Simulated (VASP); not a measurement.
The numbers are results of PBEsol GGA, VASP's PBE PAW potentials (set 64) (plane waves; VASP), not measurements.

VASP ran on this input.

POSCAR:
```
YN
1.0
  0.0000000000   2.3218765660   2.3218765660
  2.3218765660   0.0000000000   2.3218765660
  2.3218765660   2.3218765660   0.0000000000
Y N
1 1
Cartesian
  0.0000000000   0.0000000000   0.0000000000
  2.3218765660   2.3218765660   2.3218765660
```

### INCAR
```
# general
SYSTEM  = YN
PREC    = Accurate
ENCUT   = 620   # plane-wave cut-off (eV)
LREAL   = F   # projection in real space or not
LASPH   = T   # aspherical one-centre terms

# electronic loop
EDIFF   = 1E-6   # SCF stop (eV)
NELM    = 100
ALGO    = Normal   # blocked Davidson
LMAXMIX = 4

# smearing
ISMEAR  = 1   # Methfessel-Paxton
SIGMA   = 0.1   # width (eV)

# functional
GGA     = PS   # PBEsol

# ions
IBRION  = 2
NSW     = 40   # most ionic steps
ISIF    = 3
EDIFFG  = -0.02
PSTRESS = 450   # kbar

# output
LWAVE   = F
LCHARG  = F
```

File KPOINTS:
```
Automatic mesh
0
Gamma
14 14 14
0 0 0
```

POTCAR, in this order: Y_sv N (PBE.64 set). Program: vasp_std.

Output of the run:

OSZICAR:
```
       N       E                     dE             d eps       ncg     rms          rms(c)
DAV:   1     0.682494499118E+02    0.68249E+02   -0.99601E+03  2496   0.157E+03
DAV:   2    -0.181306100996E+02   -0.86380E+02   -0.78891E+02  3212   0.298E+02
DAV:   3    -0.220904763752E+02   -0.39599E+01   -0.39254E+01  3304   0.576E+01
DAV:   4    -0.222056369818E+02   -0.11516E+00   -0.11499E+00  3188   0.904E+00
DAV:   5    -0.222085438869E+02   -0.29069E-02   -0.29060E-02  3288   0.120E+00    0.447E+01
DAV:   6    -0.189495733653E+02    0.32590E+01   -0.15055E+01  3048   0.326E+01    0.417E+01
DAV:   7    -0.188444023974E+02    0.10517E+00   -0.11804E+00  3188   0.842E+00    0.286E+01
DAV:   8    -0.188390820781E+02    0.53203E-02   -0.18347E-01  3292   0.417E+00    0.726E+00
DAV:   9    -0.188331054378E+02    0.59766E-02   -0.29809E-02  3240   0.142E+00    0.802E-01
DAV:  10    -0.188330348162E+02    0.70622E-04   -0.53822E-04  3072   0.252E-01    0.663E-01
DAV:  11    -0.188330447466E+02   -0.99304E-05   -0.86204E-04  2780   0.335E-01    0.916E-02
DAV:  12    -0.188330466946E+02   -0.19480E-05   -0.55435E-05  2936   0.825E-02    0.102E-01
DAV:  13    -0.188330456770E+02    0.10176E-05   -0.61129E-06  3796   0.227E-02    0.314E-02
DAV:  14    -0.188330453926E+02    0.28436E-06   -0.65086E-07  1672   0.922E-03
   1 F= -.11801524E+02 E0= -.11801537E+02  d E =-.118015E+02
       N       E                     dE             d eps       ncg     rms          rms(c)
DAV:   1    -0.198131907836E+02   -0.98015E+00   -0.59823E+01  2928   0.723E+01    0.280E+01
DAV:   2    -0.176866920673E+02    0.21265E+01   -0.34446E+00  2800   0.201E+01    0.121E+01
DAV:   3    -0.172019413317E+02    0.48475E+00   -0.27457E+00  3700   0.124E+01    0.876E+00
DAV:   4    -0.172419355373E+02   -0.39994E-01   -0.97764E-02  3804   0.266E+00    0.589E+00
DAV:   5    -0.173139843890E+02   -0.72049E-01   -0.81298E-02  4024   0.181E+00    0.738E-01
DAV:   6    -0.173193487777E+02   -0.53644E-02   -0.96693E-03  4116   0.683E-01    0.408E-01
DAV:   7    -0.173206036369E+02   -0.12549E-02   -0.19753E-03  3952   0.413E-01    0.840E-02
DAV:   8    -0.173206268340E+02   -0.23197E-04   -0.12770E-04  3212   0.110E-01    0.411E-02
DAV:   9    -0.173206358343E+02   -0.90003E-05   -0.16584E-05  2968   0.441E-02    0.924E-03
DAV:  10    -0.173206358444E+02   -0.10056E-07   -0.23017E-06  2732   0.169E-02
   2 F= -.11420531E+02 E0= -.11420567E+02  d E =0.380993E+00
       N       E                     dE             d eps       ncg     rms          rms(c)
DAV:   1    -0.198830687268E+02   -0.25624E+01   -0.30659E+01  3400   0.506E+01    0.190E+01
DAV:   2    -0.187457551986E+02    0.11373E+01   -0.34049E+00  3684   0.160E+01    0.958E+00
DAV:   3    -0.184984684538E+02    0.24729E+00   -0.20683E+00  3904   0.978E+00    0.779E+00
DAV:   4    -0.185200875461E+02   -0.21619E-01   -0.65231E-02  3224   0.237E+00    0.540E+00
DAV:   5    -0.185749750646E+02   -0.54888E-01   -0.64920E-02  3620   0.242E+00    0.788E-01
DAV:   6    -0.185754076589E+02   -0.43259E-03   -0.14806E-02  3812   0.943E-01    0.385E-01
DAV:   7    -0.185759588541E+02   -0.55120E-03   -0.14543E-03  2996   0.453E-01    0.464E-02
DAV:   8    -0.185759586412E+02    0.21289E-06   -0.47341E-05  3920   0.608E-02    0.167E-02
DAV:   9    -0.185759580825E+02    0.55867E-06   -0.13543E-06  2572   0.123E-02
   3 F= -.11858647E+02 E0= -.11858665E+02  d E =-.571236E-01
       N       E                     dE             d eps       ncg     rms          rms(c)
DAV:   1    -0.185621744918E+02    0.13784E-01   -0.86798E-03  3364   0.841E-01    0.294E-01
DAV:   2    -0.185618423508E+02    0.33214E-03   -0.65546E-04  3172   0.258E-01    0.133E-01
DAV:   3    -0.185617753783E+02    0.66972E-04   -0.51845E-04  3768   0.155E-01    0.116E-01
DAV:   4    -0.185617819208E+02   -0.65425E-05   -0.15164E-05  3364   0.341E-02    0.803E-02
DAV:   5    -0.185617982728E+02   -0.16352E-04   -0.17546E-05  3956   0.306E-02    0.901E-03
DAV:   6    -0.185617985152E+02   -0.24245E-06   -0.13849E-06  1860   0.112E-02
   4 F= -.11858791E+02 E0= -.11858808E+02  d E =-.572671E-01
```

OUTCAR:
```
------------------------ aborting loop because EDIFF is reached ----------------------------------------
  FORCE on cell =-STRESS in cart. coord.  units (eV):
  Direction    XX          YY          ZZ          XY          YZ          ZX
  --------------------------------------------------------------------------------------
  Total        6.6927205      6.6927205      6.6927205     -0.0000000      0.0000000      0.0000000
  in kB      449.3093863    449.3093863    449.3093863     -0.0000000      0.0000000      0.0000000
  external PRESSURE =      -0.6906137 kB  Pullay stress =     450.0000000 kB
  volume of cell :       23.87
      direct lattice vectors                 reciprocal lattice vectors
     0.000000000  2.285138857  2.285138857    -0.218805084  0.218805084  0.218805084
     2.285138857  0.000000000  2.285138857     0.218805084 -0.218805084  0.218805084
     2.285138857  2.285138857 -0.000000000     0.218805084  0.218805084 -0.218805084
 POSITION                                       TOTAL-FORCE (eV/Angst)
 -----------------------------------------------------------------------------------
      2.28514      2.28514      4.57028         0.000000      0.000000     -0.000000
      2.28514      2.28514      2.28514         0.000000     -0.000000      0.000000
 -----------------------------------------------------------------------------------
    total drift:                                0.000000      0.000000      0.000000
  FREE ENERGIE OF THE ION-ELECTRON SYSTEM (eV)
  ---------------------------------------------------
  free  energy   TOTEN  =       -18.5617985152 eV

  energy  without entropy=      -18.5618486734  energy(sigma->0) =      -18.56181523
  enthalpy is  TOTEN    =       -11.8587909042 eV   P V=        6.7030076110

 reached required accuracy - stopping structural energy minimisation
```
(Selected blocks of OUTCAR.)

File CONTCAR:
```
YN
   1.00000000000000
     0.0000000000000000    2.2851388567060269    2.2851388567060269
     2.2851388567060269    0.0000000000000000    2.2851388567060269
     2.2851388567060269    2.2851388567060269   -0.0000000000000000
  Y               N
     1     1
Direct
     1.0000000000000000    1.0000000000000000    0.0000000000000000
     0.5000000000000000    0.5000000000000000    0.5000000000000000
```

### OUTCAR
```
 val. band max:        5.1696797637   @ k =   0.0714   0.0714   0.0000

 cond. band min:       5.2971044305   @ k =   0.0000   0.0000   0.0000


 Fermi energy:         5.1800396947

 k-point     1 :       0.0000    0.0000    0.0000
  band No.  band energies     occupation
      1     -34.6156      2.00000
      2     -14.0098      2.00000
      3     -14.0098      2.00000
      4     -14.0098      2.00000
      5      -8.0488      2.00000
      6       5.2971     -0.06995
      7       5.2971     -0.06995
      8       5.2971     -0.06995
      9       8.6569      0.00000
     10       8.6569      0.00000
     11       8.6569      0.00000
     12      11.2205      0.00000

 k-point     2 :       0.0714    0.0000    0.0000
  band No.  band energies     occupation
      1     -34.6014      2.00000
      2     -14.1634      2.00000
      3     -14.0171      2.00000
      4     -14.0171      2.00000
      5      -7.8754      2.00000
      6       4.9290      2.00221
      7       5.0503      2.06944
      8       5.0503      2.06944
      9       8.7167      0.00000
     10       8.8196      0.00000
     11       8.8196      0.00000
     12      11.5780      0.00000

 k-point     3 :       0.1429    0.0000    0.0000
  band No.  band energies     occupation
      1     -34.5613      2.00000
      2     -14.5570      2.00000
      3     -14.0373      2.00000
      4     -14.0373      2.00000
      5      -7.4232      2.00000
      6       4.0666      2.00000
      7       4.4759      2.00000
      8       4.4759      2.00000
      9       8.8672      0.00000
     10       9.2677      0.00000
     11       9.2677      0.00000
     12      12.4946      0.00000

 k-point     4 :       0.2143    0.0000    0.0000
  band No.  band energies     occupation
      1     -34.5026      2.00000
      2     -15.0572      2.00000
      3     -14.0662      2.00000
      4     -14.0662      2.00000
      5      -6.8292      2.00000
      6       3.0543      2.00000
...
```

Energy and stress use the plane-wave basis of the starting cell.

The compound is YN in the rock salt structure. This run relaxes it under an external pressure of 45 GPa. Symmetry was kept, so distortions that lower it aren't found.
